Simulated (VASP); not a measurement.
Output of a VASP run:

File OSZICAR:
```
       N       E                     dE             d eps       ncg     rms          rms(c)
DAV:   1     0.137786797015E+03    0.13779E+03   -0.10156E+04  3016   0.175E+03
DAV:   2    -0.189329729609E+02   -0.15672E+03   -0.15240E+03  3091   0.417E+02
DAV:   3    -0.291892380309E+02   -0.10256E+02   -0.10036E+02  4513   0.990E+01
DAV:   4    -0.295140065152E+02   -0.32477E+00   -0.32330E+00  3795   0.162E+01
DAV:   5    -0.295254016369E+02   -0.11395E-01   -0.11395E-01  4494   0.256E+00    0.168E+01
DAV:   6    -0.243487173486E+02    0.51767E+01   -0.26613E+01  4052   0.598E+01    0.389E+00
DAV:   7    -0.243799702248E+02   -0.31253E-01   -0.17887E+00  3358   0.158E+01    0.336E+00
DAV:   8    -0.243892592388E+02   -0.92890E-02   -0.18104E-01  4460   0.399E+00    0.785E-01
DAV:   9    -0.243814274007E+02    0.78318E-02   -0.78838E-02  4024   0.375E+00    0.297E-01
DAV:  10    -0.243805918901E+02    0.83551E-03   -0.54005E-03  3817   0.102E+00    0.635E-02
DAV:  11    -0.243806087812E+02   -0.16891E-04   -0.35568E-04  4360   0.238E-01    0.501E-02
DAV:  12    -0.243805938461E+02    0.14935E-04   -0.11974E-04  3974   0.147E-01    0.113E-02
DAV:  13    -0.243805923323E+02    0.15137E-05   -0.14198E-05  3951   0.525E-02    0.354E-03
DAV:  14    -0.243805923013E+02    0.30993E-07   -0.42975E-07  3457   0.897E-03
   1 F= -.24380592E+02 E0= -.24380290E+02  d E =-.908027E-03
```

### OUTCAR
```
------------------------ aborting loop because EDIFF is reached ----------------------------------------
  FORCE on cell =-STRESS in cart. coord.  units (eV):
  Direction    XX          YY          ZZ          XY          YZ          ZX
  --------------------------------------------------------------------------------------
  Total        0.1376023      0.1376023      0.0247625     -0.0000000     -0.0000000      0.0000000
  in kB        8.5837105      8.5837107      1.5446964     -0.0000000     -0.0000000      0.0000000
  external PRESSURE =       6.2373725 kB  Pullay stress =       0.0000000 kB
  volume of cell :       25.68
      direct lattice vectors                 reciprocal lattice vectors
     1.515507291 -2.624935654  0.000000000     0.329922530 -0.190480860  0.000000000
     1.515507291  2.624935654  0.000000000     0.329922530  0.190480860  0.000000000
     0.000000000  0.000000000  3.228155247     0.000000000  0.000000000  0.309774445
 POSITION                                       TOTAL-FORCE (eV/Angst)
 -----------------------------------------------------------------------------------
      0.00000      0.00000      0.00000         0.000000     -0.000000      0.720242
      1.51551      0.87498      1.61408         0.000000      0.000000      0.228096
      1.51551     -0.87498      1.71408        -0.000000     -0.000000     -0.948338
 -----------------------------------------------------------------------------------
    total drift:                               -0.000000     -0.000001      0.000019
  FREE ENERGIE OF THE ION-ELECTRON SYSTEM (eV)
  ---------------------------------------------------
  free  energy   TOTEN  =       -24.3805923013 eV

  energy  without entropy=      -24.3796842739  energy(sigma->0) =      -24.38028963
```
(Selected blocks of OUTCAR.)

**POSCAR**
```
TiB2
1
    1.5155072911    -2.6249356539     0.0000000000
    1.5155072911     2.6249356539     0.0000000000
    0.0000000000     0.0000000000     3.2281552472
Ti B
1 2
Direct
  0.0000000000   0.0000000000   0.0000000000
  0.3333330000   0.6666670000   0.5000000000
  0.6666670000   0.3333330000   0.5309774445
```

Reconstruct the remaining input files.

Several could match; the one computed here: the input of the run itself, PBE GGA, plane waves, VASP's PBE PAW potentials (set 64).

### INCAR
```
LWAVE = F
NELM = 100
SYSTEM = TiB2
ENCUT = 600
LREAL = F   ! projection in real space or not
LMAXMIX = 4
LASPH = T   ! aspherical one-centre terms
ISMEAR = 1   ! Methfessel-Paxton
GGA = PE   ! PBE
EDIFF = 1E-7
LCHARG = F
PREC = Accurate
SIGMA = 0.1   ! width (eV)
ISIF = 2
ALGO = Normal
```

KPOINTS:
```
Automatic mesh
0
Gamma
10 10 10
0 0 0
```

POTCAR, in this order: Ti_sv B (PBE.64 set). Program: vasp_std.

The compound is TiB2 in the AlB2 type structure. This cell was strained or had an atom moved on purpose.
